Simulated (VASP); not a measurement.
These are LDA (Ceperley-Alder, Perdew-Zunger), VASP's LDA PAW potentials (set 64) (plane waves; VASP) values and carry that method's errors.

Input for VASP

### INCAR
```
SYSTEM  =  TlCl
PREC  =  Accurate; ENCUT  =  500; LREAL  =  F
LASPH  =  T
EDIFF  =  1E-6; NELM  =  100; ALGO  =  Normal
LMAXMIX  =  4
ISMEAR  =  0; SIGMA  =  0.05
IBRION  =  2; NSW  =  40; ISIF  =  3
EDIFFG  =  -0.02
LWAVE  =  F; LCHARG  =  F
```

KPOINTS:
```
Automatic mesh
0
Gamma
7 7 7
0 0 0
```

POSCAR:
```
TlCl
1.0
  3.6953272533   0.0000000000   0.0000000000
  0.0000000000   3.6953272533   0.0000000000
  0.0000000000   0.0000000000   3.6953272533
Tl Cl
1 1
Cartesian
  0.0000000000   0.0000000000   0.0000000000
  1.8476636266   1.8476636266   1.8476636266
```

POTCAR, in this order: Tl_d Cl (LDA.64 set). Program: vasp_std.

Output

### OSZICAR
```
       N       E                     dE             d eps       ncg     rms          rms(c)
DAV:   1     0.970364779563E+02    0.97036E+02   -0.10134E+04   576   0.123E+03
DAV:   2    -0.372711609266E+01   -0.10076E+03   -0.97615E+02   680   0.261E+02
DAV:   3    -0.727436566658E+01   -0.35472E+01   -0.35415E+01   602   0.447E+01
DAV:   4    -0.730020487499E+01   -0.25839E-01   -0.25838E-01   698   0.459E+00
DAV:   5    -0.730055011137E+01   -0.34524E-03   -0.34524E-03   632   0.492E-01    0.404E+00
DAV:   6    -0.703109142432E+01    0.26946E+00   -0.56822E-01   632   0.487E+00    0.263E+00
DAV:   7    -0.701098013680E+01    0.20111E-01   -0.89655E-02   626   0.175E+00    0.142E+00
DAV:   8    -0.700713681195E+01    0.38433E-02   -0.12991E-02   608   0.904E-01    0.181E-01
DAV:   9    -0.700688789440E+01    0.24892E-03   -0.99297E-04   662   0.218E-01    0.665E-02
DAV:  10    -0.700691139049E+01   -0.23496E-04   -0.15915E-04   578   0.808E-02    0.229E-02
DAV:  11    -0.700690790510E+01    0.34854E-05   -0.12822E-05   626   0.295E-02    0.130E-02
DAV:  12    -0.700690787780E+01    0.27308E-07   -0.20523E-06   558   0.109E-02
   1 F= -.70069079E+01 E0= -.70069079E+01  d E =-.700691E+01
```

OUTCAR:
```
------------------------ aborting loop because EDIFF is reached ----------------------------------------
  FORCE on cell =-STRESS in cart. coord.  units (eV):
  Direction    XX          YY          ZZ          XY          YZ          ZX
  --------------------------------------------------------------------------------------
  Total       -0.0119218     -0.0119218     -0.0119218      0.0000000      0.0000000     -0.0000000
  in kB       -0.3785252     -0.3785252     -0.3785252      0.0000000      0.0000000     -0.0000000
  external PRESSURE =      -0.3785252 kB  Pullay stress =       0.0000000 kB
  volume of cell :       50.46
      direct lattice vectors                 reciprocal lattice vectors
     3.695327253  0.000000000  0.000000000     0.270612027  0.000000000  0.000000000
     0.000000000  3.695327253  0.000000000     0.000000000  0.270612027  0.000000000
     0.000000000  0.000000000  3.695327253     0.000000000  0.000000000  0.270612027
  FREE ENERGIE OF THE ION-ELECTRON SYSTEM (eV)
  ---------------------------------------------------
  free  energy   TOTEN  =        -7.0069078778 eV

  energy  without entropy=       -7.0069078778  energy(sigma->0) =       -7.00690788

 reached required accuracy - stopping structural energy minimisation
```
(Selected blocks of OUTCAR.)

### OUTCAR
```
 val. band max:        3.5619641703   @ k =   0.4286   0.0000   0.0000

 cond. band min:       5.7721449231   @ k =   0.4286   0.0000   0.0000


 Fermi energy:         3.7868059925

 k-point     1 :       0.0000    0.0000    0.0000
  band No.  band energies     occupation
      1     -10.6290      2.00000
      2      -6.4107      2.00000
      3      -6.4107      2.00000
      4      -6.0700      2.00000
      5      -6.0700      2.00000
      6      -6.0700      2.00000
      7      -1.1509      2.00000
      8       1.7295      2.00000
      9       1.7295      2.00000
     10       1.7295      2.00000
     11      11.1323      0.00000
     12      11.1323      0.00000
     13      11.8803      0.00000
     14      11.8803      0.00000

 k-point     2 :       0.1429    0.0000    0.0000
  band No.  band energies     occupation
      1     -10.5629      2.00000
      2      -6.4062      2.00000
      3      -6.3656      2.00000
      4      -6.0941      2.00000
      5      -6.0941      2.00000
      6      -6.0678      2.00000
      7      -1.4515      2.00000
      8       1.8308      2.00000
      9       1.8308      2.00000
     10       1.9843      2.00000
     11       9.7386      0.00000
     12      11.2412      0.00000
     13      11.5421      0.00000
     14      11.5421      0.00000

 k-point     3 :       0.2857    0.0000    0.0000
  band No.  band energies     occupation
      1     -10.4058      2.00000
      2      -6.3960      2.00000
      3      -6.2712      2.00000
      4      -6.1473      2.00000
      5      -6.1473      2.00000
      6      -6.0628      2.00000
      7      -2.0327      2.00000
      8       2.0703      2.00000
      9       2.0703      2.00000
     10       2.6417      2.00000
     11       7.5928      0.00000
     12      10.8087      0.00000
     13      10.8087      0.00000
     14      11.5363      0.00000

 k-point     4 :       0.4286    0.0000    0.0000
  band No.  band energies     occupation
...
```

Unless said otherwise, spin-orbit coupling is left out, though it shifts the bands of the heavy elements here.

The compound is TlCl in the CsCl type structure. It was relaxed first, which changed the volume by -11 %.
